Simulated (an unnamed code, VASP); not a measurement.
**InGaAsP: VASP beside the unnamed code**

Wanted: the spread between two codes on one cell, functional and k mesh. Of the first pair: The structure shown is the start of the unnamed-code relaxation below; VASP solves that cell, so the two are compared at the walk's first step.

Main program and level: unnamed code; plane waves, with VASP 6.6.1 beside it; LDA.

## 1. The starting structure

The cell holds 16 atoms: 4 Ga, 4 As, 4 In and 4 P. Its edges and angles: a = 4.071 Å, b = 4.071 Å, c = 23.029 Å, α = 90.0°, β = 90.0°, γ = 90.0°. It derives from GaAs and InP. As first built, before any earlier steps moved the atoms or strained the cell (in the runner's words): kind superlattice; a GaAs; b InP; planes_each 8; in_plane_lattice_ang 5.7574. The structure's axis is c.

## 2. The unnamed code: relaxation, LDA

The unnamed code runs on its default PAW (the set named soft_2) files.

The two programs are compared at the cell with which this relaxation starts, whose forces are those of its first step.

The input, input.yaml:

```yaml
crystal:
  lattice:
    - [4.0710612267, 0.0, 0.0]
    - [0.0, 4.0710612267, 0.0]
    - [0.0, 0.0, 23.0294]
  atoms:
    - { symbol: Ga, position: [0.0, 0.0, 0.0] }
    - { symbol: As, position: [0.5, 0.0, 0.0601370965] }
    - { symbol: Ga, position: [0.5, 0.5, 0.120274193] }
    - { symbol: As, position: [0.0, 0.5, 0.1804112895] }
    - { symbol: Ga, position: [0.0, 0.0, 0.240548386] }
    - { symbol: As, position: [0.5, 0.0, 0.3006854825] }
    - { symbol: Ga, position: [0.5, 0.5, 0.360822579] }
    - { symbol: As, position: [0.0, 0.5, 0.4209596755] }
    - { symbol: In, position: [0.0, 0.0, 0.481096772] }
    - { symbol: P, position: [0.5, 0.0, 0.5459596755] }
    - { symbol: In, position: [0.5, 0.5, 0.610822579] }
    - { symbol: P, position: [0.0, 0.5, 0.6756854825] }
    - { symbol: In, position: [0.0, 0.0, 0.740548386] }
    - { symbol: P, position: [0.5, 0.0, 0.8054112895] }
    - { symbol: In, position: [0.5, 0.5, 0.870274193] }
    - { symbol: P, position: [0.0, 0.5, 0.9351370965] }
kpoints:
  mp_grid: { grid: [6, 6, 1] }
scf:
  occupations: { method: fermi_dirac, width: 0.02 }
  n_extra_bands: 16
hamiltonian:
  xc: lda
  pseudopotentials: { kind: paw }
output:
  forces: true
relax:
  f_tol: 0.03
  max_steps: 40
  cell: { fix: [a, b, angles] }
```

Command:

```console
$ dft run input.yaml --threads 4 --pin off --max-ram 10240MiB --backend cpu --events-out ev --progress --plain --runs-dir out
```

Numbers of over 12 decimals in the logs are rounded to 6 here.

The program printed:

```text
scf.n_extra_bands = 16 over 92 filled bands (N_el = 184.0): the run solves 108 bands
Engine: dft, x86_64-unknown-linux-gnu
Pseudopotentials: kind: paw
Pseudopotential: Ga, paw, valence charge 13, recommended cutoff 420 eV (normal), Ga.paw
Pseudopotential: As, paw, valence charge 15, recommended cutoff 420 eV (normal), As.paw
Pseudopotential: In, paw, valence charge 13, recommended cutoff 420 eV (normal), In.paw
Pseudopotential: P, paw, valence charge 5, recommended cutoff 420 eV (normal), P.paw
Functional definition: SPW92
  exchange = slater_x
  correlation = pw_c
Crystal: 16 atoms, lattice volume = 381.679 Å³
Basis set: ecut = 420 eV, 7493 PW (Γ)
Bands: 108, of which v1, the nominal top of the filled ones, is band 92 counted from 1 (91 counted from 0)
Symmetry: 4 space group operations
Space group: Pmm2 (ITA 25), of the structure as read, at distance tolerance 7.3e-5 Å
k-points: 16 of 36
Non-local potential: Ga, projectors of the file, l = 0: 2, l = 1: 2, l = 2: 3, l = 3: 1
Non-local potential: As, projectors of the file, l = 0: 2, l = 1: 2, l = 2: 3, l = 3: 1
Non-local potential: In, projectors of the file, l = 0: 2, l = 1: 2, l = 2: 2, l = 3: 2
Non-local potential: P, projectors of the file, l = 0: 2, l = 1: 2, l = 2: 2
PAW form: soft (Blöchl's): semilocal exchange-correlation on the pseudo side does not see the compensation charge
PAW frozen core: Ga, regenerated for the run's functional, and the local potential with it (the file was generated under x = pbe(κ = 0.804, μ = 0.219515), c = pbe(β = 0.066725))
PAW frozen core: As, regenerated for the run's functional, and the local potential with it (the file was generated under x = pbe(κ = 0.804, μ = 0.219515), c = pbe(β = 0.066725))
PAW frozen core: In, regenerated for the run's functional, and the local potential with it (the file was generated under x = pbe(κ = 0.804, μ = 0.219515), c = pbe(β = 0.066725))
PAW frozen core: P, regenerated for the run's functional, and the local potential with it (the file was generated under x = pbe(κ = 0.804, μ = 0.219515), c = pbe(β = 0.066725))
PAW one-centre angular grid: Ga, 590 points (default); XC on 64 Gauss nodes
PAW one-centre angular grid: As, 590 points (default); XC on 64 Gauss nodes
PAW one-centre angular grid: In, 590 points (default); XC on 64 Gauss nodes
PAW one-centre angular grid: P, 110 points (default); XC on 64 Gauss nodes
Initial density: superposition of atomic densities (neutral atoms: chi_scale 0, normalization atom), corrected by the library's trained network
Initial wavefunctions: pseudopotential atomic-orbital guess
Functional: x = slater, c = lda
SCF iter   1: F=—  HF=-58658.954203 eV  |F-HF|=—  |Δ(HF+E_count)|=         —  Δρ=6.91e-3  dr2=1.68e-1  ethr=1.77e-3  ⟨swp⟩=7.5  Hψ=7179  notcnv=0  defer=7
preconditioner: auto → Resta (q_TF=auto, 2.416 Å⁻¹)  ε∞=3.9  [insulator: Δε(μ)=0.269 eV  Ē_g=13.476 eV  σ=0.020 eV  W_gap=1.00  n_scr=96 (ndim 8)  ℏωp=22.8 eV  f_vac=0.050  D(μ)=0.01/eV (n_scr^D=0)  ε∞_Penn≈3.9]
SCF iter   2: F=—  HF=-58658.899331 eV  |F-HF|=—  |Δ(HF+E_count)|=   5.49e-2  Δρ=3.25e-3  dr2=3.80e-2  ethr=9.12e-5  ⟨swp⟩=2.3  Hψ=2393  notcnv=0  defer=141
SCF iter   3: F=—  HF=-58658.891641 eV  |F-HF|=—  |Δ(HF+E_count)|=   7.69e-3  Δρ=8.14e-4  dr2=1.60e-2  ethr=2.06e-5  ⟨swp⟩=4.2  Hψ=3230  notcnv=0  defer=141
SCF iter   4: F=—  HF=-58658.890030 eV  |F-HF|=—  |Δ(HF+E_count)|=   1.61e-3  Δρ=3.92e-4  dr2=8.33e-4  ethr=8.69e-6  ⟨swp⟩=2.6  Hψ=1920  notcnv=0  defer=141
SCF iter   5: F=—  HF=-58658.890051 eV  |F-HF|=—  |Δ(HF+E_count)|=   2.12e-5  Δρ=1.10e-4  dr2=7.62e-5  ethr=4.53e-7  ⟨swp⟩=2.2  Hψ=1870  notcnv=0  defer=141
SCF iter   6: F=—  HF=-58658.890196 eV  |F-HF|=—  |Δ(HF+E_count)|=   1.45e-4  Δρ=4.30e-5  dr2=1.45e-5  ethr=4.14e-8  ⟨swp⟩=2.2  Hψ=3155  notcnv=0  defer=141
SCF iter   7: F=—  HF=-58658.890196 eV  |F-HF|=—  |Δ(HF+E_count)|=   2.00e-7  Δρ=1.85e-5  dr2=1.62e-6  ethr=7.86e-9  ⟨swp⟩=2.0  Hψ=3030  notcnv=0  defer=141
SCF iter   8: F=—  HF=-58658.890196 eV  |F-HF|=—  |Δ(HF+E_count)|=   1.43e-7  Δρ=5.71e-6  dr2=2.41e-7  ethr=8.82e-10  ⟨swp⟩=2.1  Hψ=2748  notcnv=0  defer=141
SCF iter   9: F=-58658.890196 eV  HF=-58658.890196 eV  |F-HF|=2.85e-8  |Δ(HF+E_count)|=   3.52e-8  Δρ=1.86e-6  dr2=4.43e-8  ethr=5.43e-11  ⟨swp⟩=4.3  Hψ=6199  notcnv=0
SCF 1 converged in 9 iterations: F = -58658.890196 eV  dr2 = 4.43e-8
  greatest PAW one-centre occupation: 0.999 electrons in one spin orbital (limit 2), on the As atom at site 7 (counted from 0), in its partial waves of l = 2
relax step   1: F+E_penalty+E_count = -58658.89019563 eV  Δ(F+E_penalty+E_count) = +0.000e0 eV  max|allowed force component| = 1.510e0 eV/Å  Δτ_max = 0.0000 Å  P = -1.181 GPa  Ω = 381.679 Å³  fix = [a, b, alpha, beta, gamma]  reactions: a -1.478, b -0.769 GPa  (9 SCF iters, dr2 threshold 1.00e-7 eV, accepted)
[...]
relax step   2: F+E_penalty+E_count = -58659.20053559 eV  Δ(F+E_penalty+E_count) = -3.103e-1 eV  max|allowed force component| = 3.129e-1 eV/Å  Δτ_max = 0.1512 Å  P = -0.457 GPa  Ω = 375.691 Å³  energy of the carried Pulay correction = +1.235e-3 eV  fix = [a, b, alpha, beta, gamma]  reactions: a -0.623, b -0.858 GPa  (7 SCF iters, dr2 threshold 1.60e-6 eV, accepted)
[...]
relax step   3: F+E_penalty+E_count = -58659.22333861 eV  Δ(F+E_penalty+E_count) = -2.280e-2 eV  max|allowed force component| = 4.139e-2 eV/Å  Δτ_max = 0.0466 Å  P = -0.559 GPa  Ω = 376.239 Å³  energy of the carried Pulay correction = +1.121e-3 eV  fix = [a, b, alpha, beta, gamma]  reactions: a -0.744, b -0.934 GPa  (6 SCF iters, dr2 threshold 1.60e-6 eV, accepted)
[...]
relax step   4: F+E_penalty+E_count = -58659.22356232 eV  Δ(F+E_penalty+E_count) = -2.237e-4 eV  max|allowed force component| = 4.822e-3 eV/Å  Δτ_max = 0.0042 Å  P = -0.559 GPa  Ω = 376.238 Å³  energy of the carried Pulay correction = +1.121e-3 eV  fix = [a, b, alpha, beta, gamma]  reactions: a -0.760, b -0.918 GPa  (5 SCF iters, dr2 threshold 1.07e-7 eV, accepted)
[...]
relax step   5: F+E_penalty+E_count = -58659.22245104 eV  Δ(F+E_penalty+E_count) = +1.111e-3 eV  max|allowed force component| = 4.797e-3 eV/Å  Δτ_max = 0.0000 Å  P = -0.560 GPa  Ω = 376.238 Å³  fix = [a, b, alpha, beta, gamma]  reactions: a -0.760, b -0.918 GPa  stress off target by 8.88e-4 GPa on what of the cell is left free  SCF on the basis re-selected at this cell (its energy is not comparable with the rows above)  (6 SCF iters)
basis re-selected at this cell: Δ(F+E_penalty+E_count) = +1.111e-3 eV, ΔP = -0.001 GPa vs the last step (what re-selecting the basis moved, of the pressure what is left beyond the Pulay correction that the steps carried, after the strain that the cell walked since its last selection, with what the two solves' SCF thresholds leave and, on support functions, any second-order correction that the steps lacked; it is no m [...]
SCF converged after 6 iterations
Free energy (F): -58659.222451 eV
Harris-Foulkes:  -58659.222451 eV  (|F-HF|=7.28e-12)
Internal energy: -58659.222448 eV  (E = F + TS)
E sigma→0 (E₀):  -58659.222449 eV
Entropy (-TS):   -0.000003 eV (-0.000 meV/atom)
Fermi energy:    7.738117 eV
--- Per-component energies (eV) ---
  E_band       = -1513.127999
  E_kinetic    = 2141.982372
  E_local      = -33042.193493  (includes V_loc(G=0)·N_el)
  E_nonlocal   = 668.954550
  E_hartree    = 15961.056337
  E_xc         = -1690.620350
  E_vxc        = -1201.782370  (∫ρ·V_xc dr)
  E_paw        = -32892.729317  (= ΣΔE_a)
  E_vpaw       = -2002.201478  (= ΣTr[D̂ρ^β])
  E_aug_tail   = -0.000379  (compensation charges beyond the density's cutoff)
  E_ewald      = -9822.494560
  E_core_change = 16.822391  (= ΣΔE_core)
  E_smearing   = -0.000003  (= −TS)
  E_closure    = 0.000000  (closes the sum)
  Σ components = -58659.222451   (vs F -58659.222451, Δ=0.00e0)
--- Forces (eV/Å), atoms counted from 1 ---
  atom   1  Ga     0.00000000     0.00000000    -0.00479753
  atom   2  As     0.00000000     0.00000000     0.00419756
  atom   3  Ga     0.00000000     0.00000000    -0.00219260
  atom   4  As     0.00000000     0.00000000     0.00138271
  atom   5  Ga     0.00000000     0.00000000     0.00057895
  atom   6  As     0.00000000     0.00000000    -0.00138879
  atom   7  Ga     0.00000000     0.00000000    -0.00314362
  atom   8  As     0.00000000     0.00000000     0.00336385
  atom   9  In     0.00000000     0.00000000    -0.00191448
  atom  10  P      0.00000000     0.00000000     0.00326359
  atom  11  In     0.00000000     0.00000000    -0.00105182
  atom  12  P      0.00000000     0.00000000     0.00118880
  atom  13  In     0.00000000     0.00000000    -0.00182910
  atom  14  P      0.00000000     0.00000000     0.00210346
  atom  15  In     0.00000000     0.00000000    -0.00434298
  atom  16  P      0.00000000     0.00000000     0.00457689
  max |Σ_I F_I| component: 5.10e-6 eV/Å
--- Stress (GPa, compression-positive) ---
       -0.760112       0.000000       0.000000
        0.000000      -0.918091       0.000000
        0.000000       0.000000      -0.000888
  P = ⅓ Tr σ = -0.5597 GPa (-5.597 kbar)
--- Relaxed structure (4 steps of the walk, 4 accepted, 1 SCFs on fresh bases) ---
  F+E_penalty+E_count = -58659.22245104 eV   max|allowed force component| = 4.797e-3 eV/Å   (the final SCF, on the basis selected at the relaxed cell)
  cell:  # Å, volume = 376.2375 Å³
    - [4.0710612267, 0.0, 0.0]
    - [0.0, 4.0710612267, 0.0]
    - [0.0, 0.0, 22.701098]
  atoms:
    - { symbol: Ga, position: [0.0, 0.0, -0.00414991] }
    - { symbol: As, position: [0.5, 0.0, 0.055796] }
    - { symbol: Ga, position: [0.5, 0.5, 0.115723] }
    - { symbol: As, position: [0.0, 0.5, 0.175770] }
    - { symbol: Ga, position: [0.0, 0.0, 0.235819] }
    - { symbol: As, position: [0.5, 0.0, 0.295844] }
    - { symbol: Ga, position: [0.5, 0.5, 0.355986] }
    - { symbol: As, position: [0.0, 0.5, 0.415384] }
    - { symbol: In, position: [0.0, 0.0, 0.485314] }
    - { symbol: P, position: [0.5, 0.0, 0.550257] }
    - { symbol: In, position: [0.5, 0.5, 0.615332] }
    - { symbol: P, position: [0.0, 0.5, 0.680299] }
    - { symbol: In, position: [0.0, 0.0, 0.745289] }
    - { symbol: P, position: [0.5, 0.0, 0.810246] }
    - { symbol: In, position: [0.5, 0.5, 0.875190] }
    - { symbol: P, position: [0.0, 0.5, 0.940675] }
```

Run time: 48 s. Hardware: 4 threads of Intel Xeon Platinum 8488C (Sapphire Rapids), shared host; peak memory 1.4 GiB.

[end of part 1 of 2]

[Lines on the potential files, build, host, timing and source positions are cut from VASP's logs without a mark.]

[Logs are printed without paths, hosts, clocks, repeated set-up lines and the standing remarks that a program may print on its own settings, such as how far it seeks lower states.]

[Hosts, paths, dates, database ids (printed as entryN), source tags and the programs' standing remarks are cut or masked in the printed files.]

[VASP runs that did not converge can be left out without a line of their own.]
